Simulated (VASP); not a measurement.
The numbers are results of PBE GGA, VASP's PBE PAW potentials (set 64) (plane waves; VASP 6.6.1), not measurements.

VASP input:

File KPOINTS:
```
Automatic mesh
0
Gamma
7 7 5
0 0 0
```

File POSCAR:
```
Se
1.0
  1.7827785232  -3.0878629058   0.0000000000
  1.7827785232   3.0878629058   0.0000000000
  0.0000000000   0.0000000000   5.1421671415
Se
3
Cartesian
  0.5136628948   0.8896902101   3.4281131417
  2.5382312569   0.0000000000   0.0000000000
  0.5136628948  -0.8896902101   1.7140539998
```

INCAR:
```
SIGMA=0.05
LMAXMIX=4   # l cut-off of mixed one-centre charges
LASPH=.TRUE.   # aspherical one-centre terms
NELM=100   # most electronic steps
SYSTEM=Se
PSTRESS=300
NSW=40
LWAVE=.FALSE.
EDIFF=1E-6
ALGO=Normal   # blocked Davidson
ISIF=3   # ions, shape and volume
PREC=Accurate
IBRION=2   # conjugate gradients
LCHARG=.FALSE.
ENCUT=500
ISMEAR=0
LREAL=.FALSE.
EDIFFG=-0.02   # ionic stop
GGA=PE
```

POTCAR, in this order: Se (PBE.64 set). Program: vasp_std.

The resulting files:

File OUTCAR:
```
 ion  position               nearest neighbor table
   1  0.000  0.288  0.667-   2 2.47   3 2.47
   2  0.712  0.712  0.000-   3 2.47   1 2.47
   3  0.288  0.000  0.333-   2 2.47   1 2.47
  LATTYP: Found a hexagonal cell.
 ALAT       =     3.5655569814
 C/A-ratio  =     1.4421778051
 Subroutine PRICEL returns:
 Original cell was already a primitive cell.
 Subroutine GETGRP returns: Found  6 space group operations
The static configuration has the point symmetry C_2 .
 The point group associated with its full space group is D_3 .
The dynamic configuration has the point symmetry C_2 .
 Subroutine INISYM returns: Found  6 space group operations
 Subroutine IBZKPT returns following result:
 Found     32 irreducible k-points:

 Following reciprocal coordinates:
            Coordinates               Weight
  0.000000  0.000000  0.000000      1.000000
  0.142857  0.000000  0.000000      6.000000
  0.285714  0.000000  0.000000      6.000000
  0.428571 -0.000000  0.000000      6.000000
  0.142857  0.142857  0.000000      6.000000
  0.285714  0.142857  0.000000     12.000000
...
```

OSZICAR:
```
       N       E                     dE             d eps       ncg     rms          rms(c)
DAV:   1     0.853571396317E+02    0.85357E+02   -0.77890E+03   832   0.117E+03
DAV:   2    -0.437598891572E+01   -0.89733E+02   -0.86124E+02  1123   0.188E+02
DAV:   3    -0.947236685518E+01   -0.50964E+01   -0.50554E+01  1052   0.495E+01
DAV:   4    -0.951458140971E+01   -0.42215E-01   -0.42139E-01   877   0.512E+00
DAV:   5    -0.951492933385E+01   -0.34792E-03   -0.34790E-03  1007   0.404E-01    0.928E+00
DAV:   6    -0.949969259603E+01    0.15237E-01   -0.15471E-02   907   0.937E-01    0.564E+00
DAV:   7    -0.949723162778E+01    0.24610E-02   -0.28980E-02   912   0.129E+00    0.134E-01
DAV:   8    -0.949695140977E+01    0.28022E-03   -0.31717E-03   857   0.436E-01    0.883E-02
DAV:   9    -0.949698433839E+01   -0.32929E-04   -0.15785E-04  1027   0.908E-02    0.315E-02
DAV:  10    -0.949699956649E+01   -0.15228E-04   -0.99274E-06   857   0.268E-02    0.539E-03
DAV:  11    -0.949700100850E+01   -0.14420E-05   -0.28108E-06   838   0.133E-02    0.342E-03
DAV:  12    -0.949700075162E+01    0.25687E-06   -0.48700E-07   441   0.559E-03
   1 F= 0.11038876E+01 E0= 0.11038876E+01  d E =0.110389E+01
       N       E                     dE             d eps       ncg     rms          rms(c)
DAV:   1    -0.856190887292E+01    0.93509E+00   -0.34955E+01   852   0.412E+01    0.751E+00
DAV:   2    -0.778302601771E+01    0.77888E+00   -0.10460E+00   937   0.754E+00    0.382E+00
DAV:   3    -0.745368391105E+01    0.32934E+00   -0.80932E-01   877   0.558E+00    0.837E-01
DAV:   4    -0.745566502113E+01   -0.19811E-02   -0.11730E-02  1007   0.838E-01    0.408E-01
DAV:   5    -0.745584702806E+01   -0.18201E-03   -0.14958E-03   952   0.287E-01    0.415E-02
DAV:   6    -0.745584569738E+01    0.13307E-05   -0.58738E-05   977   0.602E-02    0.240E-02
DAV:   7    -0.745584054648E+01    0.51509E-05   -0.73538E-06   972   0.205E-02    0.724E-03
DAV:   8    -0.745583957491E+01    0.97157E-06   -0.14439E-06   498   0.879E-03
   2 F= 0.14320433E+01 E0= 0.14320433E+01  d E =0.328156E+00
       N       E                     dE             d eps       ncg     rms          rms(c)
DAV:   1    -0.948549302207E+01   -0.20297E+01   -0.13881E+01   867   0.235E+01    0.439E+00
DAV:   2    -0.914657204605E+01    0.33892E+00   -0.43264E-01   867   0.487E+00    0.231E+00
DAV:   3    -0.900586991746E+01    0.14070E+00   -0.37839E-01   847   0.375E+00    0.720E-01
DAV:   4    -0.900640999319E+01   -0.54008E-03   -0.47953E-03   987   0.523E-01    0.534E-01
DAV:   5    -0.900668179504E+01   -0.27180E-03   -0.44201E-04   862   0.160E-01    0.173E-01
DAV:   6    -0.900670541301E+01   -0.23618E-04   -0.85042E-05   967   0.702E-02    0.324E-02
DAV:   7    -0.900670522556E+01    0.18745E-06   -0.33315E-06   811   0.145E-02
   3 F= 0.99512926E+00 E0= 0.99512926E+00  d E =-.108758E+00
       N       E                     dE             d eps       ncg     rms          rms(c)
DAV:   1    -0.898662147110E+01    0.20084E-01   -0.44004E-03   842   0.432E-01    0.740E-02
DAV:   2    -0.898651738711E+01    0.10408E-03   -0.13794E-04   867   0.857E-02    0.379E-02
DAV:   3    -0.898647646931E+01    0.40918E-04   -0.11663E-04   837   0.656E-02    0.993E-03
DAV:   4    -0.898647661484E+01   -0.14552E-06   -0.15265E-06   720   0.954E-03
   4 F= 0.99497247E+00 E0= 0.99497247E+00  d E =-.108915E+00
       N       E                     dE             d eps       ncg     rms          rms(c)
DAV:   1    -0.895120145335E+01    0.35275E-01   -0.66708E-01   832   0.515E+00    0.494E-01
DAV:   2    -0.895219730135E+01   -0.99585E-03   -0.30878E-02  1007   0.124E+00    0.177E-01
DAV:   3    -0.895143875117E+01    0.75855E-03   -0.98808E-04   877   0.214E-01    0.817E-02
DAV:   4    -0.895132761165E+01    0.11114E-03   -0.44054E-04   942   0.140E-01    0.279E-02
DAV:   5    -0.895133020202E+01   -0.25904E-05   -0.23099E-05   922   0.367E-02    0.570E-03
DAV:   6    -0.895133011549E+01    0.86528E-07   -0.13705E-06   581   0.963E-03
   5 F= 0.98123674E+00 E0= 0.98123674E+00  d E =-.137357E-01
       N       E                     dE             d eps       ncg     rms          rms(c)
DAV:   1    -0.888272870548E+01    0.68601E-01   -0.14955E+00   832   0.773E+00    0.729E-01
DAV:   2    -0.888470035028E+01   -0.19716E-02   -0.68822E-02  1007   0.185E+00    0.269E-01
DAV:   3    -0.888292230610E+01    0.17780E-02   -0.23129E-03   882   0.325E-01    0.120E-01
DAV:   4    -0.888267767348E+01    0.24463E-03   -0.94971E-04   957   0.204E-01    0.421E-02
DAV:   5    -0.888268495492E+01   -0.72814E-05   -0.49163E-05   912   0.538E-02    0.761E-03
DAV:   6    -0.888268481107E+01    0.14386E-06   -0.30303E-06   897   0.140E-02
   6 F= 0.97419314E+00 E0= 0.97421570E+00  d E =-.207793E-01
       N       E                     dE             d eps       ncg     rms          rms(c)
DAV:   1    -0.888813973454E+01   -0.54548E-02   -0.73591E-03   832   0.542E-01    0.516E-02
DAV:   2    -0.888814963721E+01   -0.99027E-05   -0.33768E-04   992   0.130E-01    0.193E-02
DAV:   3    -0.888814082870E+01    0.88085E-05   -0.11084E-05   877   0.224E-02    0.872E-03
DAV:   4    -0.888813962993E+01    0.11988E-05   -0.48511E-06   892   0.145E-02    0.288E-03
DAV:   5    -0.888813983466E+01   -0.20474E-06   -0.21537E-07   426   0.367E-03
   7 F= 0.97415070E+00 E0= 0.97415931E+00  d E =-.208218E-01
       N       E                     dE             d eps       ncg     rms          rms(c)
DAV:   1    -0.891374809748E+01   -0.25608E-01   -0.52810E-02   847   0.150E+00    0.131E-01
DAV:   2    -0.891374610567E+01    0.19918E-05   -0.26510E-03  1007   0.356E-01    0.635E-02
DAV:   3    -0.891364900528E+01    0.97100E-04   -0.12477E-04   857   0.728E-02    0.231E-02
DAV:   4    -0.891363565829E+01    0.13347E-04   -0.29903E-05   972   0.350E-02    0.766E-03
DAV:   5    -0.891363596321E+01   -0.30492E-06   -0.86501E-07   471   0.753E-03
   8 F= 0.97331902E+00 E0= 0.97332469E+00  d E =-.831685E-03
       N       E                     dE             d eps       ncg     rms          rms(c)
DAV:   1    -0.892531914635E+01   -0.11683E-01   -0.11668E-02   847   0.704E-01    0.616E-02
DAV:   2    -0.892531876185E+01    0.38451E-06   -0.58407E-04  1007   0.167E-01    0.296E-02
DAV:   3    -0.892529684609E+01    0.21916E-04   -0.27255E-05   857   0.340E-02    0.107E-02
DAV:   4    -0.892529357674E+01    0.32693E-05   -0.65253E-06   932   0.163E-02    0.358E-03
DAV:   5    -0.892529364837E+01   -0.71627E-07   -0.18918E-07   426   0.353E-03
   9 F= 0.97323239E+00 E0= 0.97323712E+00  d E =-.918317E-03
       N       E                     dE             d eps       ncg     rms          rms(c)
DAV:   1    -0.891062049235E+01    0.14673E-01   -0.14823E-02   842   0.797E-01    0.704E-02
DAV:   2    -0.891061914382E+01    0.13485E-05   -0.62521E-04   962   0.178E-01    0.456E-02
DAV:   3    -0.891059561336E+01    0.23530E-04   -0.37466E-05   947   0.404E-02    0.155E-02
DAV:   4    -0.891059449099E+01    0.11224E-05   -0.53005E-06   887   0.156E-02    0.476E-03
DAV:   5    -0.891059437739E+01    0.11360E-06   -0.21283E-07   446   0.376E-03
  10 F= 0.97283839E+00 E0= 0.97284175E+00  d E =-.393993E-03
       N       E                     dE             d eps       ncg     rms          rms(c)
DAV:   1    -0.889719977910E+01    0.13395E-01   -0.11928E-02   842   0.715E-01    0.633E-02
DAV:   2    -0.889719905376E+01    0.72534E-06   -0.50387E-04   962   0.160E-01    0.410E-02
DAV:   3    -0.889718032160E+01    0.18732E-04   -0.29992E-05   947   0.362E-02    0.140E-02
DAV:   4    -0.889717945492E+01    0.86668E-06   -0.42910E-06   887   0.141E-02
  11 F= 0.97272383E+00 E0= 0.97272626E+00  d E =-.508556E-03
```

### OUTCAR
```
------------------------ aborting loop because EDIFF is reached ----------------------------------------
  FORCE on cell =-STRESS in cart. coord.  units (eV):
  Direction    XX          YY          ZZ          XY          YZ          ZX
  --------------------------------------------------------------------------------------
  Total        9.8489268      9.8489250      9.8971970      0.0000000      0.0000000      0.0000000
  in kB      299.3624112    299.3623560    300.8296054      0.0000000      0.0000000      0.0000000
  external PRESSURE =      -0.1485425 kB  Pullay stress =     300.0000000 kB
  volume of cell :       52.71
      direct lattice vectors                 reciprocal lattice vectors
     1.726269689 -2.989986533  0.000000000     0.289641881 -0.167224833  0.000000000
     1.726269689  2.989986533 -0.000000000     0.289641881  0.167224833 -0.000000000
     0.000000000  0.000000000  5.106159209     0.000000000  0.000000000  0.195841915
 POSITION                                       TOTAL-FORCE (eV/Angst)
 -----------------------------------------------------------------------------------
      2.24152     -2.09755      3.40411         0.003841      0.006653      0.000000
      2.42204      0.00000      0.00000        -0.007682     -0.000000      0.000000
      2.24152      2.09755      1.70205         0.003841     -0.006653     -0.000000
 -----------------------------------------------------------------------------------
    total drift:                               -0.000243     -0.000426      0.000013
  FREE ENERGIE OF THE ION-ELECTRON SYSTEM (eV)
  ---------------------------------------------------
  free  energy   TOTEN  =        -8.8971794549 eV

  energy  without entropy=       -8.8971745988  energy(sigma->0) =       -8.89717703
  enthalpy is  TOTEN    =         0.9727238301 eV   P V=        9.8699032850

 reached required accuracy - stopping structural energy minimisation
```
(Selected blocks of OUTCAR.)

### CONTCAR
```
Se
   1.00000000000000
     1.7262696888181741   -2.9899865330036621    0.0000000000000000
     1.7262696888181741    2.9899865330036621   -0.0000000000000000
     0.0000000000000000    0.0000000000000000    5.1061592089001691
  Se
     3
Direct
     0.9999999999637618    0.2984756400894649    0.6666669999999968
     0.7015243599467730    0.7015243599467730    0.0000000000000000
     0.2984756400894649    0.9999999999637618    0.3333330000000032
```

Energy and stress use the plane-wave basis of the starting cell. Without a dispersion term in the relaxation, distances and binding between the weakly bound layers, chains or molecules are unreliable, and so is what depends on them.

The compound is Se in the trigonal structure of helical chains. This run relaxes it under an external pressure of 30 GPa, where real selenium has already transformed to other phases, so the cell is a hypothetical continuation of the ambient-pressure phase. Symmetry was kept, so distortions that lower it aren't found.
